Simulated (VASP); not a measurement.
**PbSe in VASP: how settings move the PBE single point**

Aim: see what changed inputs do to the PBE single point of PbSe in the rocksalt structure, under +2.0 % strain along x alone.

Code: VASP 6.6.1. PAW datasets, plane waves. The values are computed, spin-unpolarised, and not measurements.

### Step 1. The system as given

The cell comes from an earlier relaxation with r2SCAN in another program, then strained, with the atoms relaxed again.

Space group I4/mmm (No. 139), tetragonal; a = 4.368 Å, c = 6.301 Å in the conventional setting, 30.06 Å³ an atom. Around Pb lie 6 Se at 3.09–3.15 Å; around Se lie 6 Pb at 3.09–3.15 Å.

As a file:

```cif
data_structure
_symmetry_space_group_name_H-M 'P 1'
_symmetry_Int_Tables_number 1
_cell_length_a 4.3681
_cell_length_b 4.4120
_cell_length_c 4.4120
_cell_angle_alpha 59.343
_cell_angle_beta 60.329
_cell_angle_gamma 60.329
_cell_volume 60.11
loop_
_atom_site_label
_atom_site_type_symbol
_atom_site_fract_x
_atom_site_fract_y
_atom_site_fract_z
_atom_site_occupancy
Pb1 Pb 0.00000 0.00000 0.00000 1
Se1 Se 0.50000 0.50000 0.50000 1
```

### Step 2. Reference

Input file INCAR:

```
ENCUT = 520.000000
SIGMA = 0.020000
EDIFF = 1.00e-07
GGA = PE
PREC = Accurate
IBRION = -1
ISIF = 2
ISMEAR = -1
NBANDS = 17
NELM = 120
NSW = 0
LASPH = .TRUE.
LCHARG = .FALSE.
LWAVE = .FALSE.
LREAL = .FALSE.
```

Input file KPOINTS:

```
KPOINTS created by Atomic Simulation Environment
0
Gamma
8 8 8
0 0 0
```

Input file POSCAR:

```
Pb Se
 1.0000000000000000
     0.0000000000000000    3.0887022205000001    3.0887022205000001
     3.1504762649000000    0.0000000000000000    3.0887022205000001
     3.1504762649000000    3.0887022205000001    0.0000000000000000
 Pb  Se
   1   1
Cartesian
  0.0000000000000000  0.0000000000000000  0.0000000000000000
  3.1504762649000000  3.0887022205000001  3.0887022205000001
```

A file KPOINTS_OPT adds named points for the levels; it doesn't enter the self-consistent loop.

Potentials: the recommended PBE PAW datasets, 20 valence electrons.

Command:

```
mpirun -np 1 vasp_std
```

The closing lines of the self-consistent loop in OSZICAR:

```text
DAV:  11    -0.819383487792E+01   -0.79658E-05   -0.56458E-05  2647   0.756E-02    0.808E-03
DAV:  12    -0.819383496827E+01   -0.90350E-07   -0.30454E-06  2559   0.121E-02    0.196E-03
DAV:  13    -0.819383500502E+01   -0.36746E-07   -0.19200E-07  2491   0.378E-03
   1 F= -.81938350E+01 E0= -.81938349E+01  d E =-.161360E-06
```

Wall time 57 s (1 MPI rank of Intel Xeon Platinum 8488C, shared host); peak memory 0.24 GiB.

It gives: energy (σ→0) -8.1938 eV, pressure 0.02 GPa, gap on the mesh 0.43 eV.

### Step 3. Variant 1

Input file INCAR:

```
ENCUT = 520.000000
EDIFF = 1.00e-07
GGA = PE
PREC = Accurate
IBRION = -1
ISIF = 2
NBANDS = 17
NELM = 120
NSW = 0
LASPH = .TRUE.
LCHARG = .FALSE.
LWAVE = .FALSE.
LREAL = Auto
ISMEAR = 0
SIGMA = 0.005
```

KPOINTS is that of step 2.

POSCAR is that of step 2.

Command:

```
mpirun -np 1 vasp_std
```

Printed to the terminal (iteration lines stand in OSZICAR):

```text
POSCAR found type information on POSCAR PbSe
 POSCAR found :  2 types and       2 ions
 -----------------------------------------------------------------------------
|                                                                             |
|                                                                             |
|     You have a (more or less) 'small supercell' and for smaller cells       |
|     it is recommended to use the reciprocal-space projection scheme!        |
|     The real-space optimization is not efficient for small cells and it     |
|     is also less accurate ...                                               |
|     Therefore, set LREAL=.FALSE. in the INCAR file.                         |
|                                                                             |
 -----------------------------------------------------------------------------

 LDA part: xc-table for (Slater+PW92), standard interpolation
 POSCAR, INCAR and KPOINTS ok, starting setup
 FFT: planning ... GRIDC
 FFT: planning ... GRID_SOFT
 FFT: planning ... GRID
 WAVECAR not read
 entering main loop
```

OSZICAR:

```text
N       E                     dE             d eps       ncg     rms          rms(c)
DAV:   1     0.159444121992E+03    0.15944E+03   -0.94919E+03  2006   0.118E+03
DAV:   2     0.352615955914E+01   -0.15592E+03   -0.15088E+03  2117   0.307E+02
DAV:   3    -0.822950720699E+01   -0.11756E+02   -0.11649E+02  2574   0.896E+01
DAV:   4    -0.850782457907E+01   -0.27832E+00   -0.27810E+00  2484   0.157E+01
DAV:   5    -0.851714386815E+01   -0.93193E-02   -0.93189E-02  2878   0.279E+00    0.271E+00
DAV:   6    -0.819530981500E+01    0.32183E+00   -0.81860E-01  3005   0.588E+00    0.147E+00
DAV:   7    -0.819125531435E+01    0.40545E-02   -0.12832E-01  2419   0.167E+00    0.840E-01
DAV:   8    -0.819500183509E+01   -0.37465E-02   -0.14997E-02  2404   0.129E+00    0.193E-01
DAV:   9    -0.819438288120E+01    0.61895E-03   -0.32816E-03  3131   0.519E-01    0.602E-02
DAV:  10    -0.819447581167E+01   -0.92930E-04   -0.24746E-04  2317   0.920E-02    0.214E-02
DAV:  11    -0.819448378114E+01   -0.79695E-05   -0.56347E-05  2647   0.755E-02    0.806E-03
DAV:  12    -0.819448387235E+01   -0.91208E-07   -0.30408E-06  2559   0.121E-02    0.195E-03
DAV:  13    -0.819448390956E+01   -0.37210E-07   -0.19167E-07  2491   0.377E-03
   1 F= -.81944839E+01 E0= -.81944839E+01  d E =-.469915E-54
```

From OUTCAR:

```text
k-points           NKPTS =     59   k-points in BZ     NKDIM =     59   number of bands    NBANDS=     17

   NELECT =      20.0000    total number of electrons

   dimension x,y,z NGX =    32 NGY =   36 NGZ =   36
   dimension x,y,z NGXF=    64 NGYF=   72 NGZF=   72

  energy-cutoff  :      520.00
  volume of cell :       60.11
      direct lattice vectors                 reciprocal lattice vectors
     0.000000000  3.088702221  3.088702221    -0.158706163  0.161880286  0.161880286
     3.150476265  0.000000000  3.088702221     0.158706163 -0.161880286  0.161880286
     3.150476265  3.088702221  0.000000000     0.158706163  0.161880286 -0.161880286

 k-points in reciprocal lattice and weights: KPOINTS created by Atomic Simulation Env
   0.00000000  0.00000000  0.00000000       0.002
   0.12500000  0.00000000  0.00000000       0.016
   0.25000000  0.00000000  0.00000000       0.016
   0.37500000 -0.00000000 -0.00000000       0.016
   0.50000000  0.00000000  0.00000000       0.008
   0.12500000  0.12500000  0.00000000       0.008
   0.25000000  0.12500000  0.00000000       0.031
   0.37500000  0.12500000 -0.00000000       0.031
[... 51 more k-points ...]

 E-fermi :   4.5256

 k-point     1 :       0.0000    0.0000    0.0000
  band No.  band energies     occupation
      1     -12.2708      2.00000
      2     -12.2708      2.00000
      3     -12.2695      2.00000
      4     -12.2641      2.00000
      5     -12.2562      2.00000
      6      -8.7094      2.00000
      7      -1.8767      2.00000
      8       2.7735      2.00000
      9       2.7735      2.00000
     10       2.9399      2.00000
     11       8.8239      0.00000
     12       9.2491      0.00000
     13       9.2491      0.00000
     14      11.0384      0.00000
     15      11.1562      0.00000
     16      11.1562      0.00000
     17      12.5209      0.00000

 k-point     2 :       0.1250    0.0000    0.0000
  band No.  band energies     occupation
      1     -12.2720      2.00000
      2     -12.2692      2.00000
      3     -12.2687      2.00000
      4     -12.2609      2.00000
      5     -12.2575      2.00000
      6      -8.6009      2.00000
      7      -2.2100      2.00000
      8       2.8205      2.00000
      9       2.8929      2.00000
     10       3.0760      2.00000
     11       8.0198      0.00000
     12       8.4547      0.00000
     13       8.6152      0.00000
     14      10.9295      0.00000
     15      11.4146      0.00000
     16      11.4727      0.00000
     17      13.5426      0.00000

[... the tables of k-points 3 to 59 left out ...]

  Total       -0.4835912      0.2435264      0.2435264     -0.0000000      0.0000000     -0.0000000
  in kB      -12.8893404      6.4908007      6.4908007     -0.0000000      0.0000000     -0.0000000
  external PRESSURE =       0.0307537 kB  Pullay stress =       0.0000000 kB

 POSITION                                       TOTAL-FORCE (eV/Angst)
 -----------------------------------------------------------------------------------
      0.00000      0.00000      0.00000        -0.000000     -0.000000      0.000000
      3.15048      3.08870      3.08870         0.000000      0.000000     -0.000000
 -----------------------------------------------------------------------------------
    total drift:                                0.000000     -0.000000     -0.000000

  FREE ENERGIE OF THE ION-ELECTRON SYSTEM (eV)
  ---------------------------------------------------
  free  energy   TOTEN  =        -8.1944839096 eV

  energy  without entropy=       -8.1944839096  energy(sigma->0) =       -8.19448391
```

Run time: 84 s. Hardware: 1 MPI rank of Intel Xeon Platinum 8488C, shared host; peak memory 0.2 GiB.

Changed: LREAL = Auto, ISMEAR = 0, SIGMA = 0.005. VASP runs to the end. Against the reference the energy moves by -0.3 meV/atom.

### Step 4. Variant 2

INCAR, as its differences from that of step 2:

```diff
@@ -2,3 +2,2 @@
 SIGMA = 0.020000
-EDIFF = 1.00e-07
 GGA = PE
@@ -15 +14,3 @@
 LREAL = .FALSE.
+NELMDL = -12
+EDIFF = 0.0001
```

KPOINTS is that of step 2.

POSCAR is that of step 2.

Command:

```
mpirun -np 1 vasp_std
```

Standard output, without the iteration lines:

```text
POSCAR found type information on POSCAR PbSe
 POSCAR found :  2 types and       2 ions
 LDA part: xc-table for (Slater+PW92), standard interpolation
 POSCAR, INCAR and KPOINTS ok, starting setup
 FFT: planning ... GRIDC
 FFT: planning ... GRID_SOFT
 FFT: planning ... GRID
 WAVECAR not read
 entering main loop
```

OSZICAR:

```text
N       E                     dE             d eps       ncg     rms          rms(c)
DAV:   1     0.159443928793E+03    0.15944E+03   -0.94919E+03  2006   0.118E+03
DAV:   2     0.352667581891E+01   -0.15592E+03   -0.15087E+03  2117   0.307E+02
DAV:   3    -0.822880099716E+01   -0.11755E+02   -0.11649E+02  2574   0.896E+01
DAV:   4    -0.850711911946E+01   -0.27832E+00   -0.27810E+00  2484   0.157E+01
DAV:   5    -0.851643857207E+01   -0.93195E-02   -0.93190E-02  2878   0.279E+00
DAV:   6    -0.851683410504E+01   -0.39553E-03   -0.39553E-03  2776   0.472E-01
DAV:   7    -0.851683671474E+01   -0.26097E-05   -0.26096E-05  2183   0.443E-02
DAV:   8    -0.851683707007E+01   -0.35533E-06   -0.35520E-06  1607   0.191E-02
DAV:   9    -0.851683719031E+01   -0.12024E-06   -0.12016E-06  1426   0.129E-02
DAV:  10    -0.851683724680E+01   -0.56491E-07   -0.56537E-07  1272   0.833E-03
DAV:  11    -0.851683727576E+01   -0.28954E-07   -0.28913E-07  1197   0.632E-03
DAV:  12    -0.851683729105E+01   -0.15289E-07   -0.15281E-07  1137   0.423E-03    0.271E+00
DAV:  13    -0.819498591562E+01    0.32185E+00   -0.82027E-01  2984   0.593E+00    0.149E+00
DAV:  14    -0.819056156660E+01    0.44243E-02   -0.12232E-01  2298   0.163E+00    0.835E-01
DAV:  15    -0.819419440171E+01   -0.36328E-02   -0.13510E-02  2357   0.124E+00    0.171E-01
DAV:  16    -0.819374732042E+01    0.44708E-03   -0.28440E-03  3036   0.489E-01    0.585E-02
DAV:  17    -0.819382708398E+01   -0.79764E-04   -0.23515E-04  2250   0.865E-02
   1 F= -.81938271E+01 E0= -.81938270E+01  d E =-.170339E-06
```

Parts of OUTCAR:

```text
k-points           NKPTS =     59   k-points in BZ     NKDIM =     59   number of bands    NBANDS=     17

   NELECT =      20.0000    total number of electrons

   dimension x,y,z NGX =    32 NGY =   36 NGZ =   36
   dimension x,y,z NGXF=    64 NGYF=   72 NGZF=   72

  energy-cutoff  :      520.00
  volume of cell :       60.11
      direct lattice vectors                 reciprocal lattice vectors
     0.000000000  3.088702221  3.088702221    -0.158706163  0.161880286  0.161880286
     3.150476265  0.000000000  3.088702221     0.158706163 -0.161880286  0.161880286
     3.150476265  3.088702221  0.000000000     0.158706163  0.161880286 -0.161880286

 k-points in reciprocal lattice and weights: KPOINTS created by Atomic Simulation Env
   0.00000000  0.00000000  0.00000000       0.002
   0.12500000  0.00000000  0.00000000       0.016
   0.25000000  0.00000000  0.00000000       0.016
   0.37500000 -0.00000000 -0.00000000       0.016
   0.50000000  0.00000000  0.00000000       0.008
   0.12500000  0.12500000  0.00000000       0.008
   0.25000000  0.12500000  0.00000000       0.031
   0.37500000  0.12500000 -0.00000000       0.031
[... 51 more k-points ...]

 E-fermi :   4.6853

 k-point     1 :       0.0000    0.0000    0.0000
  band No.  band energies     occupation
      1     -12.2771      2.00000
      2     -12.2771      2.00000
      3     -12.2760      2.00000
      4     -12.2704      2.00000
      5     -12.2628      2.00000
      6      -8.7083      2.00000
      7      -1.8782      2.00000
      8       2.7742      2.00000
      9       2.7742      2.00000
     10       2.9408      2.00000
     11       8.8216      0.00000
     12       9.2469      0.00000
     13       9.2469      0.00000
     14      11.0371      0.00000
     15      11.1549      0.00000
     16      11.1549      0.00000
     17      12.5161      0.00000

 k-point     2 :       0.1250    0.0000    0.0000
  band No.  band energies     occupation
      1     -12.2785      2.00000
      2     -12.2756      2.00000
      3     -12.2751      2.00000
      4     -12.2673      2.00000
      5     -12.2641      2.00000
      6      -8.5998      2.00000
      7      -2.2115      2.00000
      8       2.8213      2.00000
      9       2.8937      2.00000
     10       3.0767      2.00000
     11       8.0174      0.00000
     12       8.4526      0.00000
     13       8.6131      0.00000
     14      10.9262      0.00000
     15      11.4133      0.00000
     16      11.4715      0.00000
     17      13.5381      0.00000

[... the tables of k-points 3 to 59 left out ...]

  Total       -0.4326993      0.3026470      0.3026470      0.0000000      0.0000000     -0.0000000
  in kB      -11.5328977      8.0665655      8.0665655      0.0000000      0.0000000     -0.0000000
  external PRESSURE =       1.5334111 kB  Pullay stress =       0.0000000 kB

 POSITION                                       TOTAL-FORCE (eV/Angst)
 -----------------------------------------------------------------------------------
      0.00000      0.00000      0.00000        -0.000000     -0.000000      0.000000
      3.15048      3.08870      3.08870         0.000000      0.000000     -0.000000
 -----------------------------------------------------------------------------------
    total drift:                                0.000000     -0.000000     -0.000000

  FREE ENERGIE OF THE ION-ELECTRON SYSTEM (eV)
  ---------------------------------------------------
  free  energy   TOTEN  =        -8.1938270840 eV

  energy  without entropy=       -8.1938269136  energy(sigma->0) =       -8.19382700
```

Wall time 60 s (1 MPI rank of Intel Xeon Platinum 8488C, shared host); peak memory 0.22 GiB.

Changed: NELMDL = -12, EDIFF = 0.0001. VASP runs to the end. Against the reference the energy moves by less than 0.1 meV/atom.

(Part 1 of 2 ends here.)
